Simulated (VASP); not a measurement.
Computed with r2SCAN meta-GGA, VASP's PBE PAW potentials (set 64) (plane waves; VASP).

VASP input:

File POSCAR:
```
GeSe
11.192150
  0.9999999882   0.0000000000   0.0000000000
  0.0000000000   0.3411922513   0.0000000000
  0.0000000000   0.0000000000   0.4100436736
Ge Se
4 4
Cart
  0.1287022672   0.0852980628   0.0491887123
  0.3712977269   0.2558941885   0.2542105490
  0.8712977210   0.2558941885   0.3608549613
  0.6287022613   0.0852980628   0.1558331245
  0.8506065923   0.0852980628   0.2091118871
  0.6493933901   0.2558941885   0.0040900503
  0.1493933959   0.2558941885   0.2009317865
  0.3506065982   0.0852980628   0.4059536233
```

### KPOINTS
```
Automatic mesh
0
Gamma
3 7 6
0 0 0
```

### KPOINTS_OPT
```
k-points along high-symmetry lines
5
Line-mode
Reciprocal
  0.000000   0.000000   0.000000 ! GAMMA
  0.500000   0.000000   0.000000 ! X

  0.500000   0.000000   0.000000 ! X
  0.500000   0.500000   0.000000 ! S

  0.500000   0.500000   0.000000 ! S
  0.000000   0.500000   0.000000 ! Y

  0.000000   0.500000   0.000000 ! Y
  0.000000   0.000000   0.000000 ! GAMMA

  0.000000   0.000000   0.000000 ! GAMMA
  0.000000   0.000000   0.500000 ! Z

  0.000000   0.000000   0.500000 ! Z
  0.500000   0.000000   0.500000 ! U

  0.500000   0.000000   0.500000 ! U
  0.500000   0.500000   0.500000 ! R

  0.500000   0.500000   0.500000 ! R
  0.000000   0.500000   0.500000 ! T

  0.000000   0.500000   0.500000 ! T
  0.000000   0.000000   0.500000 ! Z

  0.500000   0.000000   0.000000 ! X
  0.500000   0.000000   0.500000 ! U

  0.000000   0.500000   0.000000 ! Y
  0.000000   0.500000   0.500000 ! T

  0.500000   0.500000   0.000000 ! S
  0.500000   0.500000   0.500000 ! R
```

INCAR:
```
LORBIT=11
NEDOS=601
LASPH=.TRUE.   ! aspherical one-centre terms
ALGO=Normal   ! blocked Davidson
NELM=100   ! most electronic steps
LEFG=.TRUE.
LMAXMIX=4
EDIFF=1E-7   ! SCF stop (eV)
SYSTEM=GeSe
LCHARG=.FALSE.
LWAVE=.FALSE.
LMIXTAU=.TRUE.
METAGGA=R2SCAN
ENCUT=400
LREAL=.FALSE.   ! projection in real space or not
PREC=Accurate
ISMEAR=-5
ISIF=2   ! forces and stress, cell fixed
```

POTCAR, in this order: Ge_d Se (PBE.64 set). Program: vasp_std.

Q: What will the output report for the number of irreducible k-points (NKPTS), number of bands (NBANDS), largest plane-wave count, number of space-group operations, FFT grid (NGX, NGY, NGZ)?

A: 
```yaml
number of irreducible k-points (NKPTS): 32
number of bands (NBANDS): 48
largest_plane_wave_count: 3586
number_of_space_group_operations: 8
FFT grid (NGX, NGY, NGZ): 80 × 28 × 30
```

The structure was generated: GeSe was put into the GeS type (Pnma), which need not be its known phase. It was relaxed first.
